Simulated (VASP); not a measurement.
# Cu5C2 in VASP: notebook

Aim: see how the results for Cu5C2 move with the level of theory and the settings. Levels: optB88-vdW, optB86b-vdW, rev-vdW-DF2. Tasks: single point.

Program: VASP 6.6.1. These are calculated values, not measurements. Logs are shortened: lines on timing, memory, paths and dates and some standing lists are left out, and cuts for length are marked.

## 1. Starting point

The cell holds a slab with vacuum, 7 atoms: a = 2.556 Å, b = 2.556 Å, c = 24.948 Å, α = 90.00°, β = 90.00°, γ = 120.00°.

The cell was built by a generator and needn't be a form met in nature.

## 2. Single point, optB88-vdW

Contents of INCAR:

```
SYSTEM = Cu5C2
PREC = Accurate
ENCUT = 520
EDIFF = 1E-6
ISMEAR = -1
SIGMA = 0.05
LREAL = .False.
LASPH = .True.
NELM = 100
ALGO = Normal
ISIF = 2
LWAVE = .False.
LCHARG = .False.
GGA = BO
LUSE_VDW = .True.
AGGAC = 0.0
PARAM1 = 0.1833333333
PARAM2 = 0.22
NBANDS = 40
```

Contents of KPOINTS:

```
regular mesh
0
Gamma
  12 12 1
  0 0 0
```

Contents of POSCAR:

```
Cu5C2
1.0
    2.5560000000      0.0000000000      0.0000000000
   -1.2780000000      2.2135609321      0.0000000000
    0.0000000000      0.0000000000     24.9480000000
Cu C
5 2
Direct
    0.0000000000      0.0000000000      0.2605419272
    0.3333333333      0.6666666667      0.3441959275
    0.6666666667      0.3333333333      0.4278499278
    0.0000000000      0.0000000000      0.5115039282
    0.3333333333      0.6666666667      0.5951579285
    0.3333333333      0.6666666667      0.7394580728
    0.6666666667      0.3333333333      0.7394580728
```

Potentials or basis: VASP PAW PBE potentials, release 64 (Cu, C).

Launch:

```bash
> cat potpaw_PBE.64/Cu/POTCAR potpaw_PBE.64/C/POTCAR > POTCAR
> mpirun -np 1 vasp_std > vasp.out
```

OUTCAR:

```text
SYSTEM = Cu5C2
   PREC = Accurate
   ENCUT = 520
   EDIFF = 1E-6
   ISMEAR = -1
   LREAL = .False.
   LASPH = .True.
   NELM = 100
   ISIF = 2
   GGA = BO

 ion  position               nearest neighbor table
   1  0.000  0.000  0.261-   2 2.56   2 2.56   2 2.56
   2  0.333  0.667  0.344-   3 2.56   1 2.56   3 2.56   1 2.56   1 2.56   3 2.56
   3  0.667  0.333  0.428-   2 2.56   2 2.56   2 2.56   4 2.56   4 2.56   4 2.56
   4  0.000  0.000  0.512-   5 2.56   5 2.56   5 2.56   3 2.56   3 2.56   3 2.56
   5  0.333  0.667  0.595-   4 2.56   4 2.56   4 2.56
   6  0.333  0.667  0.739-   7 1.48   7 1.48   7 1.48
   7  0.667  0.333  0.739-   6 1.48   6 1.48   6 1.48

  LATTYP: Found a hexagonal cell.
 ALAT       =     2.5560000000
 C/A-ratio  =     9.7605633803

  Lattice vectors:

 A1 = (   2.5560000000,   0.0000000000,   0.0000000000)
 A2 = (  -1.2780000000,   2.2135609321,   0.0000000000)
 A3 = (   0.0000000000,   0.0000000000,  24.9480000000)

Analysis of symmetry for initial positions (statically):
=====================================================================
 Subroutine PRICEL returns:
 Original cell was already a primitive cell.

 Routine SETGRP: Setting up the symmetry group for a
 hexagonal supercell.

 Subroutine GETGRP returns: Found  6 space group operations
 (whereof  6 operations were pure point group operations)
 out of a pool of 24 trial point group operations.

The static configuration has the point symmetry C_3v.

Analysis of symmetry for dynamics (positions and initial velocities):
=====================================================================
 Subroutine PRICEL returns:
 Original cell was already a primitive cell.

 Routine SETGRP: Setting up the symmetry group for a
 hexagonal supercell.

 Subroutine GETGRP returns: Found  6 space group operations
 (whereof  6 operations were pure point group operations)
 out of a pool of 24 trial point group operations.

The dynamic configuration has the point symmetry C_3v.

 Subroutine INISYM returns: Found  6 space group operations
 (whereof  6 operations are pure point group operations),
 and found     1 'primitive' translations

----------------------------------------------------------------------------------------

                                     Primitive cell

  volume of cell :     141.1523

  direct lattice vectors                    reciprocal lattice vectors
     2.556000000  0.000000000  0.000000000     0.391236307  0.225880387  0.000000000
    -1.278000000  2.213560932  0.000000000     0.000000000  0.451760774  0.000000000
     0.000000000  0.000000000 24.948000000     0.000000000  0.000000000  0.040083373

  length of vectors
     2.556000000  2.556000000 24.948000000     0.451760774  0.451760774  0.040083373

  position of ions in fractional coordinates (direct lattice)
     0.000000000  0.000000000  0.260541927
     0.333333333  0.666666667  0.344195928
     0.666666667  0.333333333  0.427849928
     0.000000000  0.000000000  0.511503928
     0.333333333  0.666666667  0.595157929
     0.333333333  0.666666667  0.739458073
     0.666666667  0.333333333  0.739458073

  ion indices of the primitive-cell ions
   primitive index   ion index
                 1           1
                 2           2
                 3           3
                 4           4
                 5           5
                 6           6
                 7           7

----------------------------------------------------------------------------------------

 KPOINTS: regular mesh

Automatic generation of k-mesh.
 Grid dimensions read from file:
 generate k-points for:   12   12    1

 Generating k-lattice:

  Cartesian coordinates                     Fractional coordinates (reciprocal lattice)
     0.032603026  0.018823366  0.000000000     0.083333333 -0.000000000  0.000000000
     0.000000000  0.037646731  0.000000000     0.000000000  0.083333333  0.000000000
     0.000000000  0.000000000  0.040083373     0.000000000  0.000000000  1.000000000

  Length of vectors
     0.037646731  0.037646731  0.040083373

  Shift w.r.t. Gamma in fractional coordinates (k-lattice)
     0.000000000  0.000000000  0.000000000

 Subroutine IBZKPT returns following result:
 ===========================================

 Found     19 irreducible k-points:

 Following reciprocal coordinates:
            Coordinates               Weight
  0.000000  0.000000  0.000000      1.000000
  0.083333 -0.000000  0.000000      6.000000
  0.166667  0.000000  0.000000      6.000000
  0.250000  0.000000  0.000000      6.000000
  0.333333  0.000000  0.000000      6.000000
  0.416667  0.000000  0.000000      6.000000
[... 11 lines left out ...]
  0.333333  0.250000  0.000000     12.000000
  0.333333  0.333333  0.000000      2.000000
   k-points           NKPTS =     19   k-points in BZ     NKDIM =     19   number of bands    NBANDS=     40
   number of dos      NEDOS =    301   number of ions     NIONS =      7
   total plane-waves  NPLWV =  76800
   dimension x,y,z NGX =    20 NGY =   20 NGZ =  192
   dimension x,y,z NGXF=    40 NGYF=   40 NGZF=  384
   ions per type =               5   2
   NGX,Y,Z   is equivalent  to a cutoff of  13.01, 13.01, 12.79 a.u.
   NGXF,Y,Z  is equivalent  to a cutoff of  26.02, 26.02, 25.59 a.u.
 SYSTEM =  Cu5C2
   PREC   = accura    normal or accurate (medium, high low for compatibility)
   ISTART =      0    job   : 0-new  1-cont  2-samecut
   ICHARG =      2    charge: 1-file 2-atom 10-const
   ISPIN  =      1    spin polarized calculation?
   LNONCOLLINEAR =      F non collinear calculations
   LSORBIT =      F    spin-orbit coupling
   LASPH  =      T    aspherical Exc in radial PAW
   ENCUT  =  520.0 eV  38.22 Ry    6.18 a.u.   4.75  4.75 46.39*2*pi/ulx,y,z
   NELM   =    100;   NELMIN=  2; NELMDL= -5     # of ELM steps
   EDIFF  = 0.1E-05   stopping-criterion for ELM
   LREAL  =      F    real-space projection
   EDIFFG = 0.1E-04   stopping-criterion for IOM
   NSW    =      0    number of steps for IOM
   IBRION =     -1    ionic relax: 0-MD 1-quasi-New 2-CG
   NFREE  =      0    steps in history (QN), initial steepest desc. (CG)
   ISIF   =      2    stress and relaxation
   ISYM   =      2    0-nonsym 1-usesym 2-fastsym
   POTIM  = 0.5000    time-step for ionic-motion
   TEBEG  =    0.0;   TEEND  =   0.0 temperature during run
   PSTRESS=    0.0 pullay stress
   NELECT =      63.0000    total number of electrons
   NUPDOWN=      -1.0000    fix difference up-down
   EMIN   =  10.00;   EMAX   =-10.00  energy-range for DOS
   EFERMI =   0.00;   METHOD = LEGACY
   ISMEAR =    -1;   SIGMA  =   0.05  broadening in eV -4-tet -1-fermi 0-gaus
   EFERMI_NEDOS =   21; number of points for ismear=-14 and -15
   IALGO  =     38    algorithm
   IMIX   =      4    mixing-type and parameters
     AMIX     =   0.40;   BMIX     =  1.00
     AMIX_MAG =   1.60;   BMIX_MAG =  1.00
  volume/ion in A,a.u.               =      20.16       136.08
  Fermi-wavevector in a.u.,A,eV,Ry     =   1.251101  2.364238 21.296565  1.565253
  Thomas-Fermi vector in A             =   2.385064
   LORBIT       =      0    0 simple, 1 ext, 2 COOP (PROOUT), +10 PAW based schemes
   GGA     = BO    functional components
   LHFCALC =     F    Hartree Fock is set to
   AEXX    =    0.0000 exact exchange contribution
   IVDW_NL    =     1    kernel type
   BPARAM     = 6.3000
   IVDW    =     0    specifies the selected vdW correction
   LEPSILON=     F    determine dielectric tensor
   LRPA    =     F    only Hartree local field effects (RPA)
 non-spin polarized calculation
  energy-cutoff  :      520.00
  volume of cell :      141.15
 maximum number of plane-waves:      3828
 NGX is ok and might be reduce to    20
   NGX =  9   NGY =  9   NGZ = 93

 number of electron      63.0000005 magnetization

 Free energy of the ion-electron system (eV)
  ---------------------------------------------------
  ext. energy  EPLUGINS =         0.00000000
  ---------------------------------------------------
  free energy    TOTEN  =       -18.51229824 eV

  energy without entropy =      -18.49344355  energy(sigma->0) =      -18.50287089

 E-fermi :   1.4759     XC(G=0):  -8.0782

 val. band max:        1.4540114079   @ k =   0.3333   0.3333   0.0000
 cond. band min:       1.4948737603   @ k =   0.2500   0.0833   0.0000
 fundamental gap:      0.0408623524
 Fermi energy:         1.4758758967

 k-point     1 :       0.0000    0.0000    0.0000
  band No.  band energies     occupation
      1     -17.1255      2.00000
      2      -7.4461      2.00000
      3      -6.6067      2.00000
      4      -5.5729      2.00000
      5      -5.1993      2.00000
      6      -4.0502      2.00000
[... 32 lines left out ...]
     39       7.1558      0.00000
     40       7.7764      0.00000

 k-point     2 :       0.0833   -0.0000    0.0000
  band No.  band energies     occupation
      1     -16.9726      2.00000
      2      -7.2234      2.00000
      3      -6.3905      2.00000
      4      -5.3873      2.00000
      5      -5.0016      2.00000
      6      -3.8680      2.00000
[... 32 lines left out ...]
     39       7.3209      0.00000
     40       7.9706      0.00000

 k-point     3 :       0.1667    0.0000    0.0000
  band No.  band energies     occupation
      1     -16.5158      2.00000
      2      -6.5726      2.00000
      3      -5.7657      2.00000
      4      -4.8430      2.00000
      5      -4.4438      2.00000
      6      -3.8427      2.00000
[... 638 lines left out ...]
  band No.  band energies     occupation
      1     -11.8789      2.00000
      2     -10.0854      2.00000
      3      -7.5863      2.00000
      4      -2.7245      2.00000
      5      -2.7036      2.00000
      6      -2.5386      2.00000
[... 32 lines left out ...]
     39       8.1790      0.00000
     40       8.6340      0.00000

 k-point    19 :       0.3333    0.3333    0.0000
  band No.  band energies     occupation
      1     -10.7811      2.00000
      2     -10.7811      2.00000
      3      -8.2882      2.00000
      4      -2.5012      2.00000
      5      -2.4481      2.00000
      6      -2.4469      2.00000
[... 32 lines left out ...]
     39       7.5002      0.00000
     40       8.1680      0.00000

------------------------ aborting loop because EDIFF is reached ----------------------------------------

  FORCE on cell =-STRESS in cart. coord.  units (eV):
  Direction    XX          YY          ZZ          XY          YZ          ZX
  --------------------------------------------------------------------------------------
  -------------------------------------------------------------------------------------
  Total       -5.0050948     -5.0050948     -0.4018801      0.0000000     -0.0000000      0.0000000
  in kB      -56.8113121    -56.8113121     -4.5616187      0.0000000     -0.0000000      0.0000000
  external PRESSURE =     -39.3947477 kB  Pullay stress =       0.0000000 kB

 VOLUME and BASIS-vectors are now :
 -----------------------------------------------------------------------------
  energy-cutoff  :      520.00
  volume of cell :      141.15
      direct lattice vectors                 reciprocal lattice vectors
     2.556000000  0.000000000  0.000000000     0.391236307  0.225880387  0.000000000
    -1.278000000  2.213560932  0.000000000     0.000000000  0.451760774  0.000000000
     0.000000000  0.000000000 24.948000000     0.000000000  0.000000000  0.040083373

 POSITION                                       TOTAL-FORCE (eV/Angst)
 -----------------------------------------------------------------------------------
      0.00000      0.00000      6.50000        -0.000000      0.000000      0.003920
     -0.00000      1.47571      8.58700        -0.000000      0.000000      0.032317
      1.27800      0.73785     10.67400         0.000000     -0.000000     -0.000528
      0.00000      0.00000     12.76100        -0.000000      0.000000     -0.035360
     -0.00000      1.47571     14.84800         0.000000     -0.000000      0.041898
     -0.00000      1.47571     18.44800        -0.000000      0.000000     -0.028704
      1.27800      0.73785     18.44800        -0.000000      0.000000     -0.013543
 -----------------------------------------------------------------------------------
    total drift:                                0.000004     -0.000000     -0.030142

  FREE ENERGIE OF THE ION-ELECTRON SYSTEM (eV)
  ---------------------------------------------------
  free  energy   TOTEN  =       -18.5122982359 eV

  energy  without entropy=      -18.4934435480  energy(sigma->0) =      -18.50287089

Total vdW correction in eV:     12.1207030
```

Wall time 5.1 min (1 thread of Intel Xeon Platinum 8559C (Emerald Rapids), shared host); peak memory 0.67 GiB.

Results:

- Free energy: -18.5123 eV
- Largest force: 0.042 eV/Å
- Band gap on the k mesh: none (metal or under the smearing width)

Forces in eV/Å, atoms in the order of the input:
```
Cu   0.000  0.000  0.004
Cu   0.000  0.000  0.032
Cu   0.000  0.000 -0.001
Cu   0.000  0.000 -0.035
Cu   0.000  0.000  0.042
C    0.000  0.000 -0.029
C    0.000  0.000 -0.014
```

Caveat: the PAW data sets were made with another functional, which shifts forces and pressure a little.

[end of part 1 of 2]
